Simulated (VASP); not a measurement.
# Cu2F3 (C2/c) in VASP: single point with r2SCAN

Aim: the single point of Cu2F3 with r2SCAN.

All numbers are computed with VASP 6.6.1; they aren't measurements. Logs are shortened: lines on timing, memory, paths and dates and some standing lists are left out, and cuts for length are marked.

**1. The structure**

It takes space group C2/c (No. 15, monoclinic). Conventional cell: a = 9.093 Å, b = 5.471 Å, c = 5.894 Å, α = 90.00°, β = 126.73°, γ = 90.00°. Around F (site symmetry 1) lie 3 Cu at 1.97 to 2.04 Å. F (site symmetry 2) has 4 Cu at 2.08 to 2.18 Å as nearest neighbours. Cu (site symmetry 1) has 5 F at 1.97 to 2.18 Å as nearest neighbours.

The cell was built by a generator and needn't be a form met in nature.

**2. Single point, r2SCAN**

Input file POSCAR:

```
Cu2F3
1.0
    3.3917815566      2.7353188258      3.0274173552
    3.3917815566     -2.7353188258      3.0274173552
    3.9076573204      2.7353188258     -2.8435015833
F Cu
6 4
Direct
    0.5569757124      0.5567969637      0.7005573479
    0.1437603843      0.2424669397      0.7994426521
    0.4430242876      0.4432030363      0.2994426521
    0.8562396157      0.7575330603      0.2005573479
    0.2308372951      0.0191627049      0.2500000000
    0.7691627049      0.9808372951      0.7500000000
    0.2880892280      0.3441787808      0.0599338730
    0.7157550922      0.1519768990      0.4400661270
    0.7119107720      0.6558212192      0.9400661270
    0.2842449078      0.8480231010      0.5599338730
```

Input file INCAR.step1:

```
ALGO = Normal
EDIFF = 1E-4
ENCUT = 520
GGA = PE
ISMEAR = -1
LASPH = True
LCHARG = False
LREAL = False
LWAVE = True
NBANDS = 54
NELM = 100
PREC = Accurate
SIGMA = 0.0946
```

Input file INCAR.step2:

```
ALGO = Normal
EDIFF = 1E-7
ENCUT = 520
ISIF = 2
ISMEAR = -1
ISTART = 1
LASPH = True
LCHARG = False
LMIXTAU = True
LREAL = False
LWAVE = False
METAGGA = R2SCAN
NBANDS = 54
NELM = 100
PREC = Accurate
SIGMA = 0.0946
```

Input file KPOINTS:

```
k-points
0
Gamma
  5 5 5
```

Potentials or basis: VASP PAW PBE potentials, release 64 (F, Cu).

The run is started by

```bash
> cat potpaw_PBE.64/F/POTCAR potpaw_PBE.64/Cu/POTCAR > POTCAR
> cp INCAR.step1 INCAR
> mpirun -np 1 vasp_std > vasp.out
> cp INCAR.step2 INCAR
> mpirun -np 1 vasp_std > vasp.out
```

OUTCAR:

```text
EDIFF = 1E-7
   ENCUT = 520
   ISIF = 2
   ISMEAR = -1
   ISTART = 1
   LASPH = True
   LREAL = False
   METAGGA = R2SCAN
   NELM = 100
   PREC = Accurate

 ion  position               nearest neighbor table
   1  0.557  0.557  0.701-   9 1.97   8 2.03  10 2.04
   2  0.144  0.242  0.799-  10 1.97   7 2.03   9 2.04
   3  0.443  0.443  0.299-   7 1.97  10 2.03   8 2.04
   4  0.856  0.758  0.201-   8 1.97   9 2.03   7 2.04
   5  0.231  0.019  0.250-  10 2.08   9 2.08   7 2.18   8 2.18
   6  0.769  0.981  0.750-   8 2.08   7 2.08   9 2.18  10 2.18
   7  0.288  0.344  0.060-   3 1.97   2 2.03   4 2.04   6 2.08   5 2.18
   8  0.716  0.152  0.440-   4 1.97   1 2.03   3 2.04   6 2.08   5 2.18
   9  0.712  0.656  0.940-   1 1.97   4 2.03   2 2.04   5 2.08   6 2.18
  10  0.284  0.848  0.560-   2 1.97   3 2.03   1 2.04   5 2.08   6 2.18

  LATTYP: Found a base centered monoclinic cell.
 ALAT       =     9.0927307164
 B/A-ratio  =     0.6016495839
 C/A-ratio  =     0.6481595529
 COS(beta)  =    -0.5980395589

  Lattice vectors:

 A1 = (   3.3917815566,   2.7353188258,   3.0274173552)
 A2 = (   3.3917815566,  -2.7353188258,   3.0274173552)
 A3 = (   0.5158757638,   0.0000000000,  -5.8709189385)

Analysis of symmetry for initial positions (statically):
=====================================================================
 Subroutine PRICEL returns:
 Original cell was already a primitive cell.

 Routine SETGRP: Setting up the symmetry group for a
 base centered monoclinic supercell.

 Subroutine GETGRP returns: Found  4 space group operations
 (whereof  2 operations were pure point group operations)
 out of a pool of  4 trial point group operations.

The static configuration has the point symmetry S_2 .
 The point group associated with its full space group is C_2h.

Analysis of symmetry for dynamics (positions and initial velocities):
=====================================================================
 Subroutine PRICEL returns:
 Original cell was already a primitive cell.

 Routine SETGRP: Setting up the symmetry group for a
 base centered monoclinic supercell.

 Subroutine GETGRP returns: Found  4 space group operations
 (whereof  2 operations were pure point group operations)
 out of a pool of  4 trial point group operations.

The dynamic configuration has the point symmetry S_2 .
 The point group associated with its full space group is C_2h.

 Subroutine INISYM returns: Found  4 space group operations
[... 119 lines left out ...]
   ISIF   =      2    stress and relaxation
   ISYM   =      2    0-nonsym 1-usesym 2-fastsym
   POTIM  = 0.5000    time-step for ionic-motion
   TEBEG  =    0.0;   TEEND  =   0.0 temperature during run
   PSTRESS=    0.0 pullay stress
   NELECT =      86.0000    total number of electrons
   NUPDOWN=      -1.0000    fix difference up-down
   EMIN   =  10.00;   EMAX   =-10.00  energy-range for DOS
   EFERMI =   0.00;   METHOD = LEGACY
   ISMEAR =    -1;   SIGMA  =   0.09  broadening in eV -4-tet -1-fermi 0-gaus
   EFERMI_NEDOS =   21; number of points for ismear=-14 and -15
   IALGO  =     38    algorithm
   IMIX   =      4    mixing-type and parameters
     AMIX     =   0.40;   BMIX     =  1.00
     AMIX_MAG =   1.60;   BMIX_MAG =  1.00
  volume/ion in A,a.u.               =      11.75        79.28
  Fermi-wavevector in a.u.,A,eV,Ry     =   1.475434  2.788165 29.618580  2.176904
  Thomas-Fermi vector in A             =   2.590083
   LORBIT       =      0    0 simple, 1 ext, 2 COOP (PROOUT), +10 PAW based schemes
   METAGGA = R2SCAN    functional components
   LHFCALC =     F    Hartree Fock is set to
   AEXX    =    0.0000 exact exchange contribution
   IVDW    =     0    specifies the selected vdW correction
   LEPSILON=     F    determine dielectric tensor
   LRPA    =     F    only Hartree local field effects (RPA)
 non-spin polarized calculation
  energy-cutoff  :      520.00
  volume of cell :      117.48
 maximum number of plane-waves:      3180
   NGX = 19   NGY = 19   NGZ = 21

 number of electron      85.9999927 magnetization

 Free energy of the ion-electron system (eV)
  ---------------------------------------------------
  ext. energy  EPLUGINS =         0.00000000
  ---------------------------------------------------
  free energy    TOTEN  =       -76.90537155 eV

  energy without entropy =      -76.62268943  energy(sigma->0) =      -76.76403049

 E-fermi :   2.7155     XC(G=0): -11.0349

 val. band max:        2.7114768370   @ k =   0.4000   0.4000   0.2000
 cond. band min:       2.7187262953   @ k =   0.4000  -0.2000   0.2000
 fundamental gap:      0.0072494583
 Fermi energy:         2.7155400633

 k-point     1 :       0.0000    0.0000    0.0000
  band No.  band energies     occupation
      1     -22.9439      2.00000
      2     -22.5572      2.00000
      3     -22.4616      2.00000
      4     -22.4594      2.00000
      5     -22.1366      2.00000
      6     -22.0647      2.00000
[... 1357 lines left out ...]
     53      13.5303      0.00000
     54      13.8237      0.00000

 [... further k-points ...]

------------------------ aborting loop because EDIFF is reached ----------------------------------------

  FORCE on cell =-STRESS in cart. coord.  units (eV):
  Direction    XX          YY          ZZ          XY          YZ          ZX
  --------------------------------------------------------------------------------------
  -------------------------------------------------------------------------------------
  Total        0.5350050      0.4019231     -0.0571665      0.0000000      0.0000000     -0.0234517
  in kB        7.2963293      5.4813755     -0.7796301      0.0000000      0.0000000     -0.3198313
  external PRESSURE =       3.9993583 kB  Pullay stress =       0.0000000 kB

 VOLUME and BASIS-vectors are now :
 -----------------------------------------------------------------------------
  energy-cutoff  :      520.00
  volume of cell :      117.48
      direct lattice vectors                 reciprocal lattice vectors
     3.391781557  2.735318826  3.027417355    -0.004282161  0.182794048  0.169954814
     3.391781557 -2.735318826  3.027417355     0.136694197 -0.182794048  0.012011275
     3.907657320  2.735318826 -2.843501583     0.140976358  0.000000000 -0.157943539

 POSITION                                       TOTAL-FORCE (eV/Angst)
 -----------------------------------------------------------------------------------
      6.51521      1.91674      1.37982        -0.000721     -0.004529     -0.014396
      4.43395      1.91674     -1.10395         0.000721     -0.004529      0.014396
      4.17601      0.81858      1.83151         0.000721      0.004529      0.014396
      6.25727      0.81858      4.31528        -0.000721      0.004529     -0.014396
      1.82486      1.26283      0.04598        -0.000000     -0.031890      0.000000
      8.86636      1.47249      3.16535         0.000000      0.031890     -0.000000
      2.37872      0.01052      1.74372         0.007987      0.000158     -0.008310
      4.66278      2.74583      1.37566        -0.007987      0.000158      0.008310
      8.31250      2.72480      1.46762        -0.007987     -0.000158      0.008310
      6.02844     -0.01052      1.83567         0.007987     -0.000158     -0.008310
 -----------------------------------------------------------------------------------
    total drift:                                0.000000     -0.000000      0.000000

  FREE ENERGIE OF THE ION-ELECTRON SYSTEM (eV)
  ---------------------------------------------------
  free  energy   TOTEN  =       -76.9053715518 eV

  energy  without entropy=      -76.6226894270  energy(sigma->0) =      -76.76403049
```

OUTCAR.step1:

```text
EDIFF = 1E-4
   ENCUT = 520
   GGA = PE
   ISMEAR = -1
   LASPH = True
   LREAL = False
[... 1624 lines left out ...]
      4.66278      2.74583      1.37566        -0.025848     -0.004787      0.006412
      8.31250      2.72480      1.46762        -0.025848      0.004787      0.006412
      6.02844     -0.01052      1.83567         0.025848      0.004787     -0.006412
 -----------------------------------------------------------------------------------
    total drift:                                0.000000     -0.000000      0.000000

  FREE ENERGIE OF THE ION-ELECTRON SYSTEM (eV)
  ---------------------------------------------------
  free  energy   TOTEN  =       -38.7022415064 eV

  energy  without entropy=      -38.4099163400  energy(sigma->0) =      -38.55607892
```

Wall time 7.8 min (1 thread of Intel Xeon 6975P-C (Granite Rapids), shared host); peak memory 0.38 GiB.

What came out:

```yaml
Free_energy: -76.9054 eV
Pressure: 0.4 GPa
Largest_force: 0.032 eV/Å
Band_gap_on_the_k_mesh: none (metal or under the smearing width)
```

Forces in eV/Å, atoms in the order of the input:
```
F   -0.001 -0.005 -0.014
F    0.001 -0.005  0.014
F    0.001  0.005  0.014
F   -0.001  0.005 -0.014
F    0.000 -0.032  0.000
F    0.000  0.032  0.000
Cu   0.008  0.000 -0.008
Cu  -0.008  0.000  0.008
Cu  -0.008  0.000  0.008
Cu   0.008  0.000 -0.008
```

Caveat: the PAW data sets were made with another functional, which shifts forces and pressure a little; the run has no spin polarisation; semilocal functionals often make such compounds metallic where correlation or magnetic order opens a gap, which also shifts bond lengths.
